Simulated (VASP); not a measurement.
An input for Quantum ESPRESSO's pw.x (written as the equivalent of a VASP run, and not itself run):

```
&CONTROL
  calculation = 'vc-relax'
  pseudo_dir = './pseudo'
  outdir = './out'
  tprnfor = .true.
  tstress = .true.
  nstep = 60
  forc_conv_thr = 0.00078
/
&SYSTEM
  ibrav = 0
  nat = 8
  ntyp = 3
  ecutwfc = 82
  occupations = 'smearing'
  smearing = 'gaussian'
  degauss = 0.003675
  input_dft = 'pbesol'
/
&ELECTRONS
  conv_thr = 7.3e-08
  electron_maxstep = 100
/
&IONS
/
&CELL
/
ATOMIC_SPECIES
  Ga 69.723 Ga.upf
  Ag 107.868 Ag.upf
  S 32.060 S.upf
CELL_PARAMETERS angstrom
    -2.8435767    2.8435767    5.1599290
     2.8435767   -2.8435767    5.1599290
     2.8435767    2.8435767   -5.1599290
ATOMIC_POSITIONS crystal
  Ga   0.5000000  0.5000000  1.0000000
  Ga   0.2500000  0.7500000  0.5000000
  Ag   0.0000000  1.0000000  1.0000000
  Ag   0.7500000  0.2500000  0.5000000
  S    0.8750000  0.8432409  0.4682409
  S    0.1567591  0.6250000  0.0317591
  S    0.3750000  0.4067591  0.5317591
  S    0.5932409  0.1250000  0.9682409
K_POINTS automatic
  5 5 5 0 0 0
```

Q: Translate this input to VASP (INCAR, KPOINTS, POSCAR, choice of POTCAR).

A: This is not unique; one that fits is 
**INCAR**
```
SYSTEM = AgGaS2
PREC = Accurate
ENCUT = 400
EDIFF = 1E-6
NELM = 100
ALGO = Normal
LREAL = .FALSE.
LASPH = .TRUE.
ISMEAR = 0
SIGMA = 0.05
GGA = PS
LMAXMIX = 4
LWAVE = .FALSE.
LCHARG = .FALSE.
IBRION = 2
ISIF = 3
NSW = 60
EDIFFG = -0.02
```

### POSCAR
```
AgGaS2
1
   -2.8435767040     2.8435767040     5.1599289770
    2.8435767040    -2.8435767040     5.1599289770
    2.8435767040     2.8435767040    -5.1599289770
Ga Ag S
2 2 4
Direct
  0.5000000000   0.5000000000   1.0000000000
  0.2500000000   0.7500000000   0.5000000000
  0.0000000000   1.0000000000   1.0000000000
  0.7500000000   0.2500000000   0.5000000000
  0.8750000000   0.8432409109   0.4682409109
  0.1567590891   0.6250000000   0.0317590891
  0.3750000000   0.4067590891   0.5317590891
  0.5932409109   0.1250000000   0.9682409109
```

KPOINTS:
```
Automatic mesh
0
Gamma
5 5 5
0 0 0
```

POTCAR, in this order: Ga_d Ag S (PBE.64 set). Program: vasp_std.

Limits of the translation: the potentials are each code's own (VASP's PAW set, PseudoDojo norm-conserving files in pw.x), so ENCUT and ecutwfc are chosen apart and not converted; conv_thr bounds pw.x's estimated SCF error, while EDIFF bounds the energy change between steps; forc_conv_thr acts on force components and is met together with etot_conv_thr.

The compound is AgGaS2 in the chalcopyrite structure. This run relaxes it. Symmetry was kept, so distortions that lower it aren't found. The start is the result of an earlier pass.
